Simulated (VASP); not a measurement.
Level of theory: PBE GGA, VASP's PBE PAW potentials (set 64) (plane waves; VASP 6.6.1).

The input files of a VASP run:

**POSCAR**
```
As
1
    3.7539710000    -1.9176000000     0.0000000000
    3.7539710000     1.9176000000     0.0000000000
    2.7744240000     0.0000000000     3.1736500000
As
2
Direct
  0.2270000000   0.2270000000   0.2270000000
  0.7730000000   0.7730000000   0.7730000000
```

File KPOINTS:
```
kpoints
0
gamma
 9 9 9
0 0 0
```

### INCAR
```
PREC = Accurate
LCHARG = .FALSE.
SIGMA = 0.1
ISMEAR = 1   # Methfessel-Paxton
ISIF = 2
GGA = PE   # PBE
ENCUT = 400   # plane-wave cut-off (eV)
SYSTEM = As
NELM = 100   # most electronic steps
LASPH = .TRUE.   # aspherical one-centre terms
EDIFF = 1E-6   # SCF stop (eV)
ALGO = Normal   # blocked Davidson
LWAVE = .FALSE.
LMAXMIX = 4   # l cut-off of mixed one-centre charges
LREAL = .FALSE.
```

POTCAR, in this order: As (PBE.64 set). Program: vasp_std.

The run wrote:

**OSZICAR**
```
       N       E                     dE             d eps       ncg     rms          rms(c)
DAV:   1     0.254191147219E+02    0.25419E+02   -0.36915E+03  1530   0.745E+02
DAV:   2    -0.828427823220E+01   -0.33703E+02   -0.32607E+02  2368   0.111E+02
DAV:   3    -0.935412792485E+01   -0.10698E+01   -0.10623E+01  1779   0.236E+01
DAV:   4    -0.935977812780E+01   -0.56502E-02   -0.56472E-02  1930   0.183E+00
DAV:   5    -0.935979285273E+01   -0.14725E-04   -0.14724E-04  1702   0.833E-02    0.305E+00
DAV:   6    -0.935274056706E+01    0.70523E-02   -0.47046E-03  1696   0.562E-01    0.183E+00
DAV:   7    -0.934916079291E+01    0.35798E-02   -0.10473E-02  1593   0.861E-01    0.916E-02
DAV:   8    -0.934928824873E+01   -0.12746E-03   -0.40969E-04  1586   0.148E-01    0.333E-02
DAV:   9    -0.934933778743E+01   -0.49539E-04   -0.75259E-05  1697   0.688E-02    0.102E-02
DAV:  10    -0.934933726898E+01    0.51845E-06   -0.68343E-06  1777   0.172E-02
   1 F= -.93493373E+01 E0= -.93493395E+01  d E =0.656882E-05
```

OUTCAR:
```
------------------------ aborting loop because EDIFF is reached ----------------------------------------
  FORCE on cell =-STRESS in cart. coord.  units (eV):
  Direction    XX          YY          ZZ          XY          YZ          ZX
  --------------------------------------------------------------------------------------
  Total       -0.1826648     -0.3068342     -0.2950052      0.0000000      0.0000000      0.0383249
  in kB       -6.4051232    -10.7591121    -10.3443272      0.0000000      0.0000000      1.3438589
  external PRESSURE =      -9.1695208 kB  Pullay stress =       0.0000000 kB
  volume of cell :       45.69
      direct lattice vectors                 reciprocal lattice vectors
     3.753971000 -1.917600000  0.000000000     0.133192292 -0.260742595 -0.116437506
     3.753971000  1.917600000  0.000000000     0.133192292  0.260742595 -0.116437506
     2.774424000  0.000000000  3.173650000     0.000000000  0.000000000  0.315094607
 POSITION                                       TOTAL-FORCE (eV/Angst)
 -----------------------------------------------------------------------------------
      2.33410      0.00000      0.72042        -0.086196      0.000000     -0.026604
      7.94827      0.00000      2.45323         0.086196      0.000000      0.026604
 -----------------------------------------------------------------------------------
    total drift:                               -0.000000      0.000000     -0.000000
  FREE ENERGIE OF THE ION-ELECTRON SYSTEM (eV)
  ---------------------------------------------------
  free  energy   TOTEN  =        -9.3493372690 eV

  energy  without entropy=       -9.3493438378  energy(sigma->0) =       -9.34933946
```
(Selected blocks of OUTCAR.)

### OUTCAR
```
 val. band max:        4.7293554465   @ k =   0.4444   0.0000   0.0000

 cond. band min:       4.8385615691   @ k =   0.4444   0.3333   0.3333


 Fermi energy:         4.7814263813

 k-point     1 :       0.0000    0.0000    0.0000
  band No.  band energies     occupation
      1      -9.6954      2.00000
      2      -1.2933      2.00000
      3       2.4670      2.00000
      4       2.9524      2.00000
      5       2.9524      2.00000
      6       6.5064     -0.00000
      7       7.6409      0.00000
      8       7.6409      0.00000
      9      11.6974      0.00000

 k-point     2 :       0.1111    0.0000    0.0000
  band No.  band energies     occupation
      1      -9.5398      2.00000
      2      -1.7651      2.00000
      3       2.4969      2.00000
      4       2.8420      2.00000
      5       2.8826      2.00000
      6       6.7124     -0.00000
      7       7.3252      0.00000
      8       7.5044      0.00000
      9      10.8468      0.00000

 k-point     3 :       0.2222    0.0000    0.0000
  band No.  band energies     occupation
      1      -9.0785      2.00000
      2      -2.9298      2.00000
      3       2.2673      2.00000
      4       2.5967      2.00000
      5       3.2240      2.00000
      6       6.1819     -0.00000
      7       6.8994      0.00000
      8       7.0610      0.00000
      9      10.7849      0.00000

 k-point     4 :       0.3333    0.0000   -0.0000
  band No.  band energies     occupation
      1      -8.3338      2.00000
      2      -4.3573      2.00000
      3       2.1575      2.00000
      4       2.3620      2.00000
      5       3.6994      2.00000
      6       5.3628     -0.00000
      7       6.0431     -0.00000
      8       6.5449     -0.00000
      9      11.6015      0.00000

 k-point     5 :       0.4444    0.0000    0.0000
  band No.  band energies     occupation
      1      -7.4128      2.00000
      2      -5.6756      2.00000
      3       2.1797      2.00000
...
```

The crystal is arsenic in the A7 structure, a semimetal. Band 6 is partly filled at k-point 5 (4.7294 eV, occupation 1.76), so the distance between the printed band edges is an effect of the k-mesh and no band gap. The cell was not relaxed at this level.
